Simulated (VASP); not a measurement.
```xyz
8
Lattice="4.6869 0.0000 0.0000 0.0000 4.6869 0.0000 0.0000 0.0000 4.6869" Properties=species:S:1:pos:R:3 pbc="T T T"
Si     0.7575     1.5859     3.1010
Si     3.1010     0.7575     1.5859
Si     3.9294     3.9294     3.9294
Si     1.5859     3.1010     0.7575
Ru     4.0711     2.9593     1.7277
Ru     1.7277     4.0711     2.9593
Ru     0.6158     0.6158     0.6158
Ru     2.9593     1.7277     4.0711
```

Level of theory: PBEsol GGA, VASP's PBE PAW potentials (set 64) (plane waves; VASP). Settings: 480 eV cut-off, 8×8×8 Γ-centred mesh, Gaussian smearing of 0.050 eV, potentials Si Ru_pv.

Each row applies one change to this cell, which was relaxed at other settings and keeps the small stress of the first row; at a fixed cut-off the stress holds a Pulay part, so it need not integrate to ΔE exactly. Stress is in GPa, positive when the cell is compressed; gaps are those on the k-mesh, and 0.00 means metallic.

| change | ΔE (meV/atom) | σxx | σyy | σzz | largest shear component, with its sign (GPa) | largest force (eV/Å) | gap (eV) |
|---|---|---|---|---|---|---|---|
| none | 0.0 | 0.59 | 0.59 | 0.59 | 0.00 | 0.012 | 0.24 |
| uniaxial strain of +0.5 % along z with the ions relaxed | 0.1 | -0.36 | -0.36 | -1.11 | 0.00 | 0.003 | 0.23 |
| uniaxial strain of -0.5 % along z with the ions relaxed | 0.6 | 1.42 | 1.42 | 2.25 | 0.00 | 0.004 | 0.23 |
| uniaxial strain of +1.0 % along z with the ions relaxed | 0.8 | -1.23 | -1.21 | -2.67 | 0.00 | 0.004 | 0.20 |
| uniaxial strain of -1.0 % along z with the ions relaxed | 1.9 | 2.38 | 2.42 | 4.07 | 0.00 | 0.004 | 0.21 |
| uniaxial strain of +1.5 % along z with the ions relaxed | 2.2 | -2.11 | -2.09 | -4.12 | 0.00 | 0.003 | 0.18 |
| uniaxial strain of -1.5 % along z with the ions relaxed | 3.9 | 3.38 | 3.40 | 5.98 | 0.00 | 0.003 | 0.19 |
| uniaxial strain of +2.0 % along z with the ions relaxed | 4.1 | -2.95 | -2.90 | -5.51 | 0.00 | 0.003 | 0.16 |
| uniaxial strain of -2.0 % along z with the ions relaxed | 6.7 | 4.39 | 4.43 | 8.02 | 0.00 | 0.004 | 0.17 |
| uniaxial strain of +2.5 % along z with the ions relaxed | 6.5 | -3.76 | -3.68 | -6.84 | 0.00 | 0.005 | 0.14 |
| uniaxial strain of -2.5 % along z with the ions relaxed | 10.4 | 5.41 | 5.50 | 10.17 | 0.00 | 0.002 | 0.15 |
| uniaxial strain of +3.0 % along z with the ions relaxed | 9.5 | -4.55 | -4.40 | -8.10 | 0.00 | 0.002 | 0.12 |
| uniaxial strain of -3.0 % along z with the ions relaxed | 15.0 | 6.45 | 6.60 | 12.43 | 0.00 | 0.002 | 0.12 |

Failed runs are left out, and for metals the shear rows, which the mesh's noise covers.

The compound is RuSi in the B20 structure.
